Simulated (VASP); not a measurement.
AlB$_{2}$ (AlB2 type) relaxed at rising pressure, in one space group throughout; other phases were not tried. The pressures are those reached. Computed with PBE GGA, VASP's PBE PAW potentials (set 64) (plane waves; VASP).

| P (GPa) | V (Å³/atom) | k-mesh |
|---|---|---|
| 0.10 | 8.590 | 12×12×9 |
| 5.08 | 8.357 | 12×12×9 |
| 9.85 | 8.174 | 12×12×10 |
| 19.97 | 7.827 | 12×12×10 |
| 30.17 | 7.537 | 12×12×10 |

A change of mesh leaves a small step in the series.

Q: Fit an equation of state and predict the volume at 45.19 GPa.

A: Least squares on the third-order Birch-Murnaghan form, P = (3B0/2)(y⁷ − y⁵)[1 + (3/4)(B′ − 4)(y² − 1)] with y = (V0/V)^(1/3), gives V0 = 8.592 Å³/atom, B0 = 178 GPa and B′ = 3.9, and so 7.187 Å³/atom. The run gave 7.189 Å³/atom, +0.0 % from the fit.

Pressures at which the relaxation failed are left out.

The compound is AlB2 in the AlB2 type structure. The electron count is odd and the run is not spin-polarised, which forces a metal.
